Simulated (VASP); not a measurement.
Output of a VASP run:

File OSZICAR:
```
...
DAV:   4    -0.360180854742E+02   -0.19761E-07   -0.31864E-06  3174   0.814E-03
  18 F= -.36018085E+02 E0= -.36018074E+02  d E =-.492519E-03
       N       E                     dE             d eps       ncg     rms          rms(c)
DAV:   1    -0.360180390203E+02    0.46434E-04   -0.32606E-02  3100   0.136E+00    0.601E-02
DAV:   2    -0.360181779453E+02   -0.13892E-03   -0.15075E-03  3338   0.236E-01    0.246E-02
DAV:   3    -0.360181746421E+02    0.33032E-05   -0.29718E-05  3767   0.341E-02    0.256E-02
DAV:   4    -0.360181744265E+02    0.21555E-06   -0.38793E-06  3206   0.887E-03
  19 F= -.36018174E+02 E0= -.36018163E+02  d E =-.889523E-04
       N       E                     dE             d eps       ncg     rms          rms(c)
DAV:   1    -0.360172894727E+02    0.88517E-03   -0.23573E-01  3100   0.365E+00    0.166E-01
DAV:   2    -0.360183007680E+02   -0.10113E-02   -0.10970E-02  3345   0.636E-01    0.634E-02
DAV:   3    -0.360182757528E+02    0.25015E-04   -0.22272E-04  3710   0.932E-02    0.688E-02
DAV:   4    -0.360182747581E+02    0.99470E-06   -0.29038E-05  3425   0.240E-02    0.470E-02
DAV:   5    -0.360182720517E+02    0.27065E-05   -0.75818E-06  3960   0.182E-02    0.234E-02
DAV:   6    -0.360182718204E+02    0.23122E-06   -0.44087E-06  3214   0.113E-02
  20 F= -.36018272E+02 E0= -.36018261E+02  d E =-.186346E-03
       N       E                     dE             d eps       ncg     rms          rms(c)
DAV:   1    -0.360179757027E+02    0.29635E-03   -0.81851E-02  3100   0.223E+00    0.597E-02
DAV:   2    -0.360183160199E+02   -0.34032E-03   -0.35343E-03  3142   0.374E-01    0.202E-02
DAV:   3    -0.360183094186E+02    0.66013E-05   -0.53809E-05  3872   0.488E-02    0.212E-02
DAV:   4    -0.360183094985E+02   -0.79923E-07   -0.84757E-06  3171   0.132E-02
  21 F= -.36018309E+02 E0= -.36018298E+02  d E =-.376781E-04
       N       E                     dE             d eps       ncg     rms          rms(c)
DAV:   1    -0.360183060305E+02    0.33880E-05   -0.94937E-04  3135   0.239E-01    0.102E-02
DAV:   2    -0.360183102952E+02   -0.42646E-05   -0.44190E-05  3537   0.406E-02    0.207E-03
DAV:   3    -0.360183101702E+02    0.12497E-06   -0.97123E-07  2318   0.675E-03
  22 F= -.36018310E+02 E0= -.36018299E+02  d E =-.383498E-04
       N       E                     dE             d eps       ncg     rms          rms(c)
DAV:   1    -0.360183094559E+02    0.83927E-06   -0.18508E-04  3170   0.106E-01    0.228E-03
DAV:   2    -0.360183102102E+02   -0.75428E-06   -0.77851E-06  3646   0.176E-02
  23 F= -.36018310E+02 E0= -.36018299E+02  d E =-.383898E-04
       N       E                     dE             d eps       ncg     rms          rms(c)
DAV:   1    -0.360183100254E+02   -0.56952E-06   -0.47334E-05  3296   0.537E-02    0.260E-03
DAV:   2    -0.360183102150E+02   -0.18961E-06   -0.20487E-06  2536   0.912E-03
  24 F= -.36018310E+02 E0= -.36018299E+02  d E =-.383946E-04
       N       E                     dE             d eps       ncg     rms          rms(c)
DAV:   1    -0.360183010211E+02    0.90043E-05   -0.54351E-03  3100   0.564E-01    0.228E-02
DAV:   2    -0.360183233619E+02   -0.22341E-04   -0.23153E-04  3422   0.934E-02    0.764E-03
DAV:   3    -0.360183236064E+02   -0.24443E-06   -0.30731E-06  3144   0.977E-03
  25 F= -.36018324E+02 E0= -.36018313E+02  d E =-.133913E-04
```

OUTCAR:
```
------------------------ aborting loop because EDIFF is reached ----------------------------------------
  FORCE on cell =-STRESS in cart. coord.  units (eV):
  Direction    XX          YY          ZZ          XY          YZ          ZX
  --------------------------------------------------------------------------------------
  Total        0.9185677      0.9335115      1.5040631     -0.0021069     -0.0016523      0.0006588
  in kB        9.6471025      9.8040468     15.7961691     -0.0221277     -0.0173531      0.0069189
  external PRESSURE =      11.7491061 kB  Pullay stress =       0.0000000 kB
  volume of cell :      152.55
      direct lattice vectors                 reciprocal lattice vectors
     1.770736000 -3.067005000  0.000000000     0.282368461 -0.163025492  0.000000000
     1.770736000  3.067005000  0.000000000     0.282368461  0.163025492  0.000000000
     0.000000000  0.000000000 14.045156000     0.000000000  0.000000000  0.071198924
 POSITION                                       TOTAL-FORCE (eV/Angst)
 -----------------------------------------------------------------------------------
      1.76742      1.01278     12.34670         0.000911      0.002879     -0.003251
      1.77399     -1.01272      5.31684        -0.000411     -0.003938      0.002323
      1.77411     -1.01276      1.69856        -0.001206     -0.003923      0.001932
      1.76739      1.01280      8.72819         0.001165      0.002681     -0.000554
      1.77404      1.03167      3.50770        -0.000677      0.001086      0.001898
      1.76746     -1.03178     10.53748         0.000219      0.001216     -0.002349
 -----------------------------------------------------------------------------------
    total drift:                                0.000078      0.000144      0.000110
  FREE ENERGIE OF THE ION-ELECTRON SYSTEM (eV)
  ---------------------------------------------------
  free  energy   TOTEN  =       -36.0183236064 eV

  energy  without entropy=      -36.0183014276  energy(sigma->0) =      -36.01831252

 reached required accuracy - stopping structural energy minimisation
```
(Selected blocks of OUTCAR.)

File POSCAR:
```
MoTe2
1
    1.7707360000    -3.0670050000     0.0000000000
    1.7707360000     3.0670050000     0.0000000000
    0.0000000000     0.0000000000    14.0451560000
Te Mo
4 2
Direct
  0.3421970000   0.6665030000   0.8805630000
  0.6427620000   0.3276210000   0.3801510000
  0.6921990000   0.3782680000   0.1209440000
  0.3257350000   0.6412480000   0.6176140000
  0.3258390000   0.6475200000   0.2536260000
  0.6712680000   0.3388400000   0.7471020000
```

Problem. Reconstruct the remaining input files.

Solution. Several could match; the one computed here: the input of the run itself, PBE GGA, plane waves, VASP's PBE PAW potentials (set 64).

**KPOINTS**
```
Automatic mesh
0
Gamma
7 7 2
0 0 0
```

INCAR:
```
SYSTEM  =  MoTe2
PREC  =  Accurate; ENCUT  =  300; LREAL  =  .FALSE.
LASPH  =  .TRUE.
EDIFF  =  1E-6; NELM  =  100; ALGO  =  Normal
LMAXMIX  =  4
ISMEAR  =  -1; SIGMA  =  0.05
GGA  =  PE
IBRION  =  2; NSW  =  50; ISIF  =  2
EDIFFG  =  -0.005
LWAVE  =  .FALSE.; LCHARG  =  .FALSE.
```

POTCAR, in this order: Te Mo_sv (PBE.64 set). Program: vasp_std.

At this cut-off the stress carries a Pulay error, which pulls relaxed volumes low.

The structure is a typed MoTe2 crystal. In the starting cell atoms are displaced from their ideal sites. This run relaxes the ions in a fixed cell. The run is one of a series of settings (EDIFFG = -0.005, IBRION = 2, NSW = 50 against the base run), some of them coarse on purpose.
